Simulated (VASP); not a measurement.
# PbSe2 in VASP: single point with LDA

Aim: the single point of PbSe2 with LDA.

Everything below comes from runs of VASP 6.6.1. Logs are shortened: lines on timing, memory, paths and dates and some standing lists are left out, and cuts for length are marked.

## Step 1: The cell of the first run

The cell holds a sheet with vacuum, 3 atoms: a = 3.772 Å, b = 3.772 Å, c = 30.460 Å, α = 90.00°, β = 90.00°, γ = 120.00°.

## Step 2: Single point, LDA (mode frozen in, largest shift 0.32 Å)

Contents of INCAR:

```
ALGO = Normal
DIPOL = 0.5 0.5 0.328
EDIFF = 1E-6
ENCUT = 520
GGA = CA
IDIPOL = 3
ISIF = 2
ISMEAR = 1
LASPH = T
LCHARG = F
LDIPOL = T
LREAL = F
LWAVE = F
NBANDS = 20
NELM = 80
PREC = Accurate
SIGMA = 0.2
```

Contents of KPOINTS:

```
k-points
0
Gamma
  12 12 1
```

Contents of POSCAR:

```
PbSe2
1.0
    3.7718299125      0.0000000000      0.0000000000
   -1.8859149562      3.2665005229      0.0000000000
    0.0000000000      0.0000000000     30.4600000000
Pb Se
1 2
Direct
    0.3333333333      0.6666666667      0.3282994091
    0.6620954056      0.4157947444      0.3875571503
    0.6712379277      0.2508719222      0.2690416678
```

Potentials or basis: VASP PAW LDA potentials, release 64 (Pb_d, Se).

Started as:

```console
> cat potpaw_LDA.64/Pb_d/POTCAR potpaw_LDA.64/Se/POTCAR > POTCAR
> mpirun -np 1 vasp_std > vasp.out
```

OUTCAR:

```text
EDIFF = 1E-6
   ENCUT = 520
   GGA = CA
   ISIF = 2
   ISMEAR = 1
   LASPH = T
   LREAL = F
   NELM = 80
   PREC = Accurate

 ion  position               nearest neighbor table
   1  0.333  0.667  0.328-   2 2.62   3 2.63   3 2.84   2 2.86   2 3.05   3 3.06
   2  0.662  0.416  0.388-   1 2.62   1 2.86   1 3.05
   3  0.671  0.251  0.269-   1 2.63   1 2.84   1 3.06

  LATTYP: Found a hexagonal cell.
 ALAT       =     3.7718299125
 C/A-ratio  =     8.0756557710

  Lattice vectors:

 A1 = (   3.7718299125,   0.0000000000,   0.0000000000)
 A2 = (  -1.8859149562,   3.2665005229,   0.0000000000)
 A3 = (   0.0000000000,   0.0000000000,  30.4600000000)

Analysis of symmetry for initial positions (statically):
=====================================================================
 Subroutine PRICEL returns:
 Original cell was already a primitive cell.

 Routine SETGRP: Setting up the symmetry group for a
 hexagonal supercell.

 Subroutine GETGRP returns: Found  1 space group operations
 (whereof  1 operations were pure point group operations)
 out of a pool of 24 trial point group operations.

The static configuration has the point symmetry C_1 .

Analysis of symmetry for dynamics (positions and initial velocities):
=====================================================================
 Subroutine PRICEL returns:
 Original cell was already a primitive cell.

 Routine SETGRP: Setting up the symmetry group for a
 hexagonal supercell.

 Subroutine GETGRP returns: Found  1 space group operations
 (whereof  1 operations were pure point group operations)
 out of a pool of 24 trial point group operations.

The dynamic configuration has the point symmetry C_1 .

 Subroutine INISYM returns: Found  1 space group operations
 (whereof  1 operations are pure point group operations),
 and found     1 'primitive' translations

----------------------------------------------------------------------------------------

                                     Primitive cell

  volume of cell :     375.2880

  direct lattice vectors                    reciprocal lattice vectors
     3.771829912  0.000000000  0.000000000     0.265123302  0.153069010  0.000000000
    -1.885914956  3.266500523  0.000000000     0.000000000  0.306138019  0.000000000
     0.000000000  0.000000000 30.460000000     0.000000000  0.000000000  0.032829941

  length of vectors
     3.771829912  3.771829912 30.460000000     0.306138019  0.306138019  0.032829941

  position of ions in fractional coordinates (direct lattice)
     0.333333333  0.666666667  0.328299409
     0.662095406  0.415794744  0.387557150
     0.671237928  0.250871922  0.269041668

  ion indices of the primitive-cell ions
   primitive index   ion index
                 1           1
                 2           2
                 3           3

----------------------------------------------------------------------------------------

 KPOINTS: k-points

Automatic generation of k-mesh.
 Grid dimensions read from file:
 generate k-points for:   12   12    1

 Generating k-lattice:

  Cartesian coordinates                     Fractional coordinates (reciprocal lattice)
     0.022093608  0.012755751  0.000000000     0.083333333  0.000000000  0.000000000
     0.000000000  0.025511502  0.000000000     0.000000000  0.083333333  0.000000000
     0.000000000  0.000000000  0.032829941     0.000000000  0.000000000  1.000000000

  Length of vectors
     0.025511502  0.025511502  0.032829941

  Shift w.r.t. Gamma in fractional coordinates (k-lattice)
     0.000000000  0.000000000  0.000000000

 Subroutine IBZKPT returns following result:
 ===========================================

 Found     74 irreducible k-points:

 Following reciprocal coordinates:
            Coordinates               Weight
  0.000000  0.000000  0.000000      1.000000
  0.083333  0.000000  0.000000      2.000000
  0.000000  0.083333  0.000000      2.000000
 -0.083333  0.083333  0.000000      2.000000
  0.166667  0.000000  0.000000      2.000000
  0.000000  0.166667  0.000000      2.000000
[... 16 lines left out ...]
  0.166667  0.083333  0.000000      2.000000
 -0.083333  0.250000  0.000000      2.000000
 [... further k-points ...]
   k-points           NKPTS =     74   k-points in BZ     NKDIM =     74   number of bands    NBANDS=     20
   number of dos      NEDOS =    301   number of ions     NIONS =      3
   total plane-waves  NPLWV = 188160
   dimension x,y,z NGX =    28 NGY =   28 NGZ =  240
   dimension x,y,z NGXF=    56 NGYF=   56 NGZF=  480
   ions per type =               1   2
   NGX,Y,Z   is equivalent  to a cutoff of  12.34, 12.34, 13.10 a.u.
   NGXF,Y,Z  is equivalent  to a cutoff of  24.68, 24.68, 26.20 a.u.
 SYSTEM =  unknown system
   PREC   = accura    normal or accurate (medium, high low for compatibility)
   ISTART =      0    job   : 0-new  1-cont  2-samecut
   ICHARG =      2    charge: 1-file 2-atom 10-const
   ISPIN  =      1    spin polarized calculation?
   LNONCOLLINEAR =      F non collinear calculations
   LSORBIT =      F    spin-orbit coupling
   LASPH  =      T    aspherical Exc in radial PAW
   ENCUT  =  520.0 eV  38.22 Ry    6.18 a.u.   7.01  7.01 56.64*2*pi/ulx,y,z
   NELM   =     80;   NELMIN=  2; NELMDL= -5     # of ELM steps
   EDIFF  = 0.1E-05   stopping-criterion for ELM
   LREAL  =      F    real-space projection
   EDIFFG = 0.1E-04   stopping-criterion for IOM
   NSW    =      0    number of steps for IOM
   IBRION =     -1    ionic relax: 0-MD 1-quasi-New 2-CG
   NFREE  =      0    steps in history (QN), initial steepest desc. (CG)
   ISIF   =      2    stress and relaxation
   ISYM   =      2    0-nonsym 1-usesym 2-fastsym
   POTIM  = 0.5000    time-step for ionic-motion
   TEBEG  =    0.0;   TEEND  =   0.0 temperature during run
   PSTRESS=    0.0 pullay stress
   NELECT =      26.0000    total number of electrons
   NUPDOWN=      -1.0000    fix difference up-down
   EMIN   =  10.00;   EMAX   =-10.00  energy-range for DOS
   EFERMI =   0.00;   METHOD = LEGACY
   ISMEAR =     1;   SIGMA  =   0.20  broadening in eV -4-tet -1-fermi 0-gaus
   EFERMI_NEDOS =   21; number of points for ismear=-14 and -15
   IALGO  =     38    algorithm
   IMIX   =      4    mixing-type and parameters
     AMIX     =   0.40;   BMIX     =  1.00
     AMIX_MAG =   1.60;   BMIX_MAG =  1.00
  volume/ion in A,a.u.               =     125.10       844.19
  Fermi-wavevector in a.u.,A,eV,Ry     =   0.672374  1.270603  6.151018  0.452087
  Thomas-Fermi vector in A             =   1.748475
   LORBIT       =      0    0 simple, 1 ext, 2 COOP (PROOUT), +10 PAW based schemes
   GGA     = CA    functional components
   LHFCALC =     F    Hartree Fock is set to
   AEXX    =    0.0000 exact exchange contribution
   IVDW    =     0    specifies the selected vdW correction
   LEPSILON=     F    determine dielectric tensor
   LRPA    =     F    only Hartree local field effects (RPA)
 non-spin polarized calculation
 Methfessel and Paxton  Order N= 1 SIGMA  =   0.20
  energy-cutoff  :      520.00
  volume of cell :      375.29
 maximum number of plane-waves:     10169
   NGX = 13   NGY = 13   NGZ =113

 dipolmoment           0.000000      0.000000     -0.003372 electrons x Angstroem

 number of electron      26.0000001 magnetization

 dipolmoment           0.000000      0.000000      0.000432 electrons x Angstroem

 Free energy of the ion-electron system (eV)
  ---------------------------------------------------
  ext. energy  EPLUGINS =         0.00000000
  ---------------------------------------------------
  free energy    TOTEN  =       -11.83205227 eV

  energy without entropy =      -11.83081140  energy(sigma->0) =      -11.83163864

 E-fermi :  -3.6408     XC(G=0):  -2.4763

 val. band max:       -3.6563695807   @ k =   0.0000   0.5000   0.0000
 cond. band min:      -3.6328053694   @ k =   0.0000   0.0000   0.0000
 fundamental gap:      0.0235642113
 Fermi energy:        -3.6408322040

 k-point     1 :       0.0000    0.0000    0.0000
  band No.  band energies     occupation
      1     -20.5789      2.00000
      2     -20.5506      2.00000
      3     -20.5111      2.00000
      4     -20.4515      2.00000
      5     -20.4287      2.00000
      6     -17.6111      2.00000
[... 12 lines left out ...]
     19       1.9728      0.00000
     20       2.1938      0.00000

 k-point     2 :       0.0833    0.0000    0.0000
  band No.  band energies     occupation
      1     -20.5725      2.00000
      2     -20.5570      2.00000
      3     -20.5100      2.00000
      4     -20.4468      2.00000
      5     -20.4396      2.00000
      6     -17.5355      2.00000
[... 12 lines left out ...]
     19       2.0934      0.00000
     20       2.2935      0.00000

 k-point     3 :       0.0000    0.0833    0.0000
  band No.  band energies     occupation
      1     -20.5815      2.00000
      2     -20.5486      2.00000
      3     -20.5100      2.00000
      4     -20.4531      2.00000
      5     -20.4323      2.00000
      6     -17.5357      2.00000
[... 12 lines left out ...]
     19       2.0335      0.00000
     20       2.2932      0.00000

 k-point     4 :      -0.0833    0.0833    0.0000
  band No.  band energies     occupation
      1     -20.5828      2.00000
      2     -20.5468      2.00000
      3     -20.5105      2.00000
      4     -20.4535      2.00000
      5     -20.4316      2.00000
      6     -17.5358      2.00000
[... 429 lines left out ...]
 k-point    23 :       0.1667    0.0833    0.0000
  band No.  band energies     occupation
      1     -20.5919      2.00000
      2     -20.5596      2.00000
      3     -20.5090      2.00000
      4     -20.4699      2.00000
      5     -20.4175      2.00000
      6     -17.1056      2.00000
[... 12 lines left out ...]
     19       2.6318      0.00000
     20       2.8759      0.00000

 k-point    24 :      -0.0833    0.2500    0.0000
  band No.  band energies     occupation
      1     -20.6076      2.00000
      2     -20.5731      2.00000
      3     -20.4824      2.00000
      4     -20.4476      2.00000
      5     -20.4343      2.00000
      6     -17.1059      2.00000
[... 12 lines left out ...]
     19       2.4384      0.00000
     20       2.8644      0.00000

 [... further k-points ...]

------------------------ aborting loop because EDIFF is reached ----------------------------------------

 vacuum level on the upper side and lower side of the slab       (xc-potential included)        -0.003        -0.010

  FORCE on cell =-STRESS in cart. coord.  units (eV):
  Direction    XX          YY          ZZ          XY          YZ          ZX
  --------------------------------------------------------------------------------------
  -------------------------------------------------------------------------------------
  Total        0.7784606      1.1428190     -0.7022926     -0.3958396     -0.0086950      0.0204850
  in kB        3.3233991      4.8789154     -2.9982231     -1.6899158     -0.0371206      0.0874545
  external PRESSURE =       1.7346971 kB  Pullay stress =       0.0000000 kB

 VOLUME and BASIS-vectors are now :
 -----------------------------------------------------------------------------
  energy-cutoff  :      520.00
  volume of cell :      375.29
      direct lattice vectors                 reciprocal lattice vectors
     3.771829912  0.000000000  0.000000000     0.265123302  0.153069010  0.000000000
    -1.885914956  3.266500523  0.000000000     0.000000000  0.306138019  0.000000000
     0.000000000  0.000000000 30.460000000     0.000000000  0.000000000  0.032829941

 POSITION                                       TOTAL-FORCE (eV/Angst)
 -----------------------------------------------------------------------------------
     -0.00000      2.17767     10.00000        -0.400544     -0.185435     -0.019592
      1.71316      1.35819     11.80499         0.205940      0.090403     -0.180329
      2.05867      0.81947      8.19501         0.194604      0.095032      0.199920
 -----------------------------------------------------------------------------------
    total drift:                               -0.000084      0.000135      0.000204

  FREE ENERGIE OF THE ION-ELECTRON SYSTEM (eV)
  ---------------------------------------------------
  free  energy   TOTEN  =       -11.8320522662 eV

  energy  without entropy=      -11.8308113973  energy(sigma->0) =      -11.83163864

 vacuum level on the upper side and lower side of the slab         2.129         2.123
```

It took 13 min on 1 thread of AMD EPYC 9R45 (Zen 5), shared host; peak memory 0.69 GiB.

What came out:

```
Free energy            : -11.8321 eV
Largest force          : 0.442 eV/Å
Band gap on the k mesh : zero (band 13 reaches -3.47 eV, above the bottom of band 14 at -3.75 eV)
```

Forces in eV/Å, atoms in the order of the input:
```
Pb  -0.401 -0.185 -0.020
Se   0.206  0.090 -0.180
Se   0.195  0.095  0.200
```

Levels at points of the mesh, in eV from the Fermi level:
```
           k point  band 11  band 12  band 13  band 14  band 15  band 16
(0.00, 0.00, 0.00)    -0.39     0.01     0.18     0.39     3.44     4.82
(0.50, 0.00, 0.00)    -1.87    -0.90    -0.53    -0.11     2.75     3.23
(0.00, 0.50, 0.00)    -1.96    -1.07    -0.57    -0.02     2.59     3.72
(0.50, 0.50, 0.00)    -1.97    -1.10    -0.56    -0.02     2.58     3.79
```

Caveat: the cell differs from its parent crystal (mode frozen in, largest shift 0.32 Å); spin-orbit coupling is left out, which moves the levels of the heavy elements.
